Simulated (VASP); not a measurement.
OSZICAR of a VASP run on HCl (space group Fm-3m):

File OSZICAR:
```
       N       E                     dE             d eps       ncg     rms          rms(c)
DAV:   1     0.132880234833E+02    0.13288E+02   -0.32529E+03  2416   0.676E+02
DAV:   2    -0.989432938566E+01   -0.23182E+02   -0.22552E+02  3256   0.106E+02
DAV:   3    -0.104025812025E+02   -0.50825E+00   -0.50798E+00  2888   0.210E+01
DAV:   4    -0.104039534667E+02   -0.13723E-02   -0.13725E-02  3648   0.109E+00
DAV:   5    -0.104039544754E+02   -0.10088E-05   -0.10093E-05  2888   0.245E-02    0.517E+00
DAV:   6    -0.780455058984E+01    0.25994E+01   -0.77176E-01  2624   0.775E+00    0.289E+00
DAV:   7    -0.798675328924E+01   -0.18220E+00   -0.47616E-01  2320   0.668E+00    0.137E+00
DAV:   8    -0.799632848768E+01   -0.95752E-02   -0.24596E-01  2320   0.491E+00    0.697E-01
DAV:   9    -0.800136008285E+01   -0.50316E-02   -0.21189E-02  2416   0.169E+00    0.132E-01
DAV:  10    -0.801453522883E+01   -0.13175E-01   -0.76247E-03  2464   0.119E+00    0.559E-02
DAV:  11    -0.801458768976E+01   -0.52461E-04   -0.43814E-04  2992   0.256E-01    0.300E-02
DAV:  12    -0.801458645076E+01    0.12390E-05   -0.38693E-04  2560   0.184E-01    0.266E-02
DAV:  13    -0.801458173235E+01    0.47184E-05   -0.18048E-04  2496   0.113E-01    0.547E-03
DAV:  14    -0.801464942030E+01   -0.67688E-04   -0.76662E-06  2936   0.287E-02    0.251E-03
DAV:  15    -0.801464106378E+01    0.83565E-05   -0.47397E-07  3120   0.866E-03    0.480E-04
DAV:  16    -0.801464649653E+01   -0.54327E-05   -0.24239E-07  2592   0.557E-03    0.508E-04
DAV:  17    -0.801464570415E+01    0.79238E-06   -0.48866E-08  1528   0.277E-03    0.296E-04
DAV:  18    -0.801464592460E+01   -0.22045E-06   -0.36840E-09  1376   0.900E-04    0.178E-04
DAV:  19    -0.801464578055E+01    0.14405E-06   -0.45385E-10  1368   0.318E-04    0.305E-05
DAV:  20    -0.801464581680E+01   -0.36246E-07   -0.13066E-10  1360   0.159E-04
   1 F= -.80146458E+01 E0= -.80146458E+01  d E =0.000000E+00
       N       E                     dE             ncg
```

### Question
Which electronic solver shows in the log?

### Answer
It is blocked Davidson (ALGO = Normal, or the opening steps of other solvers). The INCAR had ALGO = Normal.

### Question
Can the final energy be trusted as converged?

### Answer
The run converged. It stopped with EDIFF = 1E-7, NELM = 100 (r2SCAN meta-GGA, plane waves, VASP's PBE PAW potentials (set 64)).

The structure comes from a measured HCl entry (Fm-3m) of the Crystallography Open Database, whose conditions weren't checked. It was relaxed first, which changed the volume by -44 %. The cell is an ordered rock-salt one, where symmetry holds each H midway between Cl atoms. Real solid HCl is made of HCl molecules, so this converged energy belongs to a hypothetical structure, not to real solid HCl.
